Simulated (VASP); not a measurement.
SiCCl2: single point with PBE+D3(BJ)

SiCCl2, a slab with vacuum:

```
C Si Cl
1.0
     3.24965    0.00000    0.00000
    -1.62482    2.81428    0.00000
     0.00000    0.00000   26.33899
C Si Cl
2 2 4
Direct
  0.33333 0.66667 0.26912
  0.16667 0.33333 0.55689
  0.66667 0.33333 0.24834
  0.50000 0.00000 0.53611
  0.33333 0.66667 0.33864
  0.66667 0.33333 0.17085
  0.16667 0.33333 0.62641
  0.50000 0.00000 0.45862
```

The cell was built by a generator and needn't be a form met in nature.

The cell isn't the ideal one: upper layer slid by (1/6, 2/6) of the cell.

```yaml
Program: VASP 6.6.1
Task: single point
Functional: PBE
Dispersion: D3(BJ)
Potentials_or_basis: VASP PAW PBE potentials, release 64 (C, Si, Cl)
Cutoff: 520 eV
k_mesh: 9 × 9 × 1
Occupations: gaussian, width 0.05 eV
Spin: no spin polarisation
Dipole_correction: yes
Further_INCAR_settings: ALGO = Fast; EDIFF = 1e-06; NBANDS = 32
```

* Largest force: 0.087 eV/Å
* Band gap on the k mesh: 2.01 eV, direct
* Dispersion energy per atom: -0.206 eV

Forces on the atoms (eV/Å):
```
C    0.000 -0.002  0.079
C    0.000  0.001  0.083
Si   0.000  0.000 -0.055
Si   0.000 -0.007 -0.064
Cl   0.000 -0.025 -0.084
Cl   0.000  0.000  0.055
Cl   0.000 -0.001 -0.077
Cl   0.000  0.034  0.064
```

Levels at points of the mesh, in eV from the valence-band top:
| k point | band 19 | band 20 | band 21 | band 22 | band 23 | band 24 | band 25 | band 26 |
| --- | --- | --- | --- | --- | --- | --- | --- | --- |
| (0.00, 0.00, 0.00) | -0.21 | -0.21 | 0.00 | 0.00 | 2.01 | 2.34 | 2.99 | 3.41 |

It took 3 min on 1 thread of Intel(R) Xeon(R) Platinum 8488C (Sapphire Rapids), on a shared host, peak memory 0.42 GiB.
